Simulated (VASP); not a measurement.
Output of a VASP run:

OSZICAR:
```
...
DAV:   2    -0.405411131432E+02    0.10816E-01   -0.38398E-02   728   0.136E+00    0.317E-01
DAV:   3    -0.405403865450E+02    0.72660E-03   -0.42935E-03   912   0.441E-01    0.156E-01
DAV:   4    -0.405396253700E+02    0.76118E-03   -0.13756E-03   872   0.274E-01    0.466E-02
DAV:   5    -0.405396458661E+02   -0.20496E-04   -0.39746E-04   736   0.197E-01    0.226E-02
DAV:   6    -0.405396577556E+02   -0.11890E-04   -0.33470E-04   712   0.185E-01    0.207E-02
DAV:   7    -0.405398538505E+02   -0.19609E-03   -0.44704E-05   688   0.693E-02    0.677E-03
DAV:   8    -0.405398706284E+02   -0.16778E-04   -0.20170E-05   824   0.411E-02    0.411E-03
DAV:   9    -0.405398687015E+02    0.19270E-05   -0.31496E-06   768   0.145E-02    0.189E-03
DAV:  10    -0.405398726202E+02   -0.39187E-05   -0.16542E-06   656   0.142E-02    0.102E-03
DAV:  11    -0.405398724061E+02    0.21410E-06   -0.28590E-07   656   0.622E-03    0.457E-04
DAV:  12    -0.405398726489E+02   -0.24285E-06   -0.16542E-08   352   0.134E-03    0.271E-04
DAV:  13    -0.405398723385E+02    0.31037E-06   -0.15859E-08   344   0.140E-03    0.126E-04
DAV:  14    -0.405398724152E+02   -0.76702E-07   -0.38464E-09   344   0.643E-04
   4 F= -.40539872E+02 E0= -.40539872E+02  d E =-.268922E-02
       N       E                     dE             d eps       ncg     rms          rms(c)
DAV:   1    -0.405476170249E+02   -0.77447E-02   -0.39517E-01   640   0.497E+00    0.521E-01
DAV:   2    -0.405412318426E+02    0.63852E-02   -0.22787E-02   728   0.105E+00    0.244E-01
DAV:   3    -0.405408119476E+02    0.41990E-03   -0.25043E-03   920   0.339E-01    0.120E-01
DAV:   4    -0.405403530929E+02    0.45885E-03   -0.81464E-04   864   0.210E-01    0.361E-02
DAV:   5    -0.405403609468E+02   -0.78539E-05   -0.23094E-04   736   0.150E-01    0.175E-02
DAV:   6    -0.405403647198E+02   -0.37730E-05   -0.19701E-04   720   0.141E-01    0.159E-02
DAV:   7    -0.405404787722E+02   -0.11405E-03   -0.26702E-05   688   0.534E-02    0.523E-03
DAV:   8    -0.405404874287E+02   -0.86565E-05   -0.11873E-05   856   0.312E-02    0.313E-03
DAV:   9    -0.405404860712E+02    0.13575E-05   -0.18606E-06   744   0.109E-02    0.143E-03
DAV:  10    -0.405404887275E+02   -0.26564E-05   -0.95540E-07   656   0.107E-02    0.805E-04
DAV:  11    -0.405404884457E+02    0.28185E-06   -0.16382E-07   592   0.477E-03    0.356E-04
DAV:  12    -0.405404886437E+02   -0.19801E-06   -0.11371E-08   344   0.115E-03    0.208E-04
DAV:  13    -0.405404883823E+02    0.26134E-06   -0.10319E-08   344   0.112E-03    0.995E-05
DAV:  14    -0.405404884422E+02   -0.59891E-07   -0.24536E-09   344   0.513E-04
   5 F= -.40540488E+02 E0= -.40540488E+02  d E =-.330524E-02
       N       E                     dE             d eps       ncg     rms          rms(c)
DAV:   1    -0.405405031097E+02   -0.14727E-04   -0.83081E-04   640   0.228E-01    0.236E-02
DAV:   2    -0.405404895542E+02    0.13555E-04   -0.47268E-05   728   0.477E-02    0.112E-02
DAV:   3    -0.405404889869E+02    0.56736E-06   -0.53065E-06   920   0.155E-02    0.546E-03
DAV:   4    -0.405404876549E+02    0.13320E-05   -0.16890E-06   864   0.952E-03    0.169E-03
DAV:   5    -0.405404880948E+02   -0.43996E-06   -0.48951E-07   760   0.689E-03    0.804E-04
DAV:   6    -0.405404875980E+02    0.49683E-06   -0.41431E-07   704   0.643E-03    0.734E-04
DAV:   7    -0.405404880354E+02   -0.43739E-06   -0.52820E-08   360   0.242E-03    0.238E-04
DAV:   8    -0.405404881036E+02   -0.68218E-07   -0.20684E-08   344   0.142E-03
   6 F= -.40540488E+02 E0= -.40540488E+02  d E =-.330491E-02
```

### OUTCAR
```
------------------------ aborting loop because EDIFF is reached ----------------------------------------
  FORCE on cell =-STRESS in cart. coord.  units (eV):
  Direction    XX          YY          ZZ          XY          YZ          ZX
  --------------------------------------------------------------------------------------
  Total        0.0074335      0.0074335      0.0079778     -0.0000000      0.0000000      0.0000000
  in kB        0.1390843      0.1390843      0.1492684     -0.0000000      0.0000000      0.0000000
  external PRESSURE =       0.1424790 kB  Pullay stress =       0.0000000 kB
  volume of cell :       85.63
      direct lattice vectors                 reciprocal lattice vectors
     1.840099603 -3.187146023  0.000000000     0.271724421 -0.156880167 -0.000000000
     1.840099603  3.187146023 -0.000000000     0.271724421  0.156880167 -0.000000000
     0.000000000 -0.000000000  7.300537995    -0.000000000  0.000000000  0.136976207
 POSITION                                       TOTAL-FORCE (eV/Angst)
 -----------------------------------------------------------------------------------
      0.00000      0.00000      0.00000         0.000000     -0.000000      0.000000
      1.84010      1.06238      1.45303        -0.000000     -0.000000     -0.009519
      1.84010     -1.06238      5.84751        -0.000000      0.000000      0.009519
 -----------------------------------------------------------------------------------
    total drift:                               -0.000000      0.000000      0.000000
  FREE ENERGIE OF THE ION-ELECTRON SYSTEM (eV)
  ---------------------------------------------------
  free  energy   TOTEN  =       -40.5404881036 eV

  energy  without entropy=      -40.5404881036  energy(sigma->0) =      -40.54048810

 reached required accuracy - stopping structural energy minimisation
```
(Selected blocks of OUTCAR.)

POSCAR:
```
ZrS2
1
    1.8595382212    -3.2208147005     0.0000000000
    1.8595382212     3.2208147005     0.0000000000
    0.0000000000     0.0000000000     7.1487039132
Zr S
1 2
Direct
  0.0000000000   0.0000000000   1.0000000000
  0.3333330000   0.6666670000   0.2050984685
  0.6666670000   0.3333330000   0.7949015315
```

**Question.** Write an INCAR and KPOINTS that could have produced this output.

**Answer.** Several could match; the one computed here: the input of the run itself, TPSS meta-GGA, plane waves, VASP's PBE PAW potentials (set 64).

INCAR:
```
# general
SYSTEM  = ZrS2
PREC    = Accurate
ENCUT   = 520
LREAL   = .FALSE.
LASPH   = .TRUE.

# electronic loop
EDIFF   = 1E-7
NELM    = 100
ALGO    = Normal
LMAXMIX = 4
LMIXTAU = .TRUE.

# smearing
ISMEAR  = 0
SIGMA   = 0.05

# functional
METAGGA = TPSS

# ions
IBRION  = 2
NSW     = 30
ISIF    = 4
EDIFFG  = -0.01

# output
LWAVE   = .FALSE.
LCHARG  = .FALSE.
```

File KPOINTS:
```
Automatic mesh
0
Gamma
7 7 3
0 0 0
```

POTCAR, in this order: Zr_sv S (PBE.64 set). Program: vasp_std.

Without a dispersion term in the relaxation, distances and binding between the weakly bound layers, chains or molecules are unreliable, and so is what depends on them.

The compound is ZrS2 in the 1T layered structure. This cell is one point of a volume scan, at 1.03 of the reference volume. Symmetry was kept, so distortions that lower it aren't found.
